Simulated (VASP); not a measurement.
Here is the system:

```
CELL_PARAMETERS angstrom
      1.89891    -3.28901     0.00000
      1.89891     3.28901     0.00000
      0.00000     0.00000     7.53962
ATOMIC_POSITIONS crystal
  Zr 0.00000 0.00000 0.00000
  S  0.33333 0.66667 0.19545
  S  0.66667 0.33333 0.80455
```

Method: RPBE GGA, VASP's PBE PAW potentials (set 64) (plane waves; VASP). Run with 520 eV cut-off, 7×7×3 Γ-centred mesh, Gaussian smearing of 0.050 eV, potentials Zr_sv S.

Without a dispersion term in the relaxation, distances and binding between the weakly bound layers, chains or molecules are unreliable, and so is what depends on them.

Q: The ions and cell shape at fixed volume are relaxed. Give the cell that the relaxation ends in.

A: 
```
CELL_PARAMETERS angstrom
      1.85946    -3.22068     0.00000
      1.85946     3.22068     0.00000
      0.00000     0.00000     7.86295
ATOMIC_POSITIONS crystal
  Zr 0.00000 0.00000 0.00000
  S  0.33333 0.66667 0.18422
  S  0.66667 0.33333 0.81578
```
Space group P-3m1 (164), at a tolerance of 0.03 Å.

Q: How much energy does the relaxation gain?

A: The energy (σ→0) changes by -21.1 meV/atom, in 6 ionic steps.

The compound is ZrS2 in the 1T layered structure. This cell is one point of a volume scan, at 1.06 of the reference volume. Symmetry was kept, so distortions that lower it aren't found.
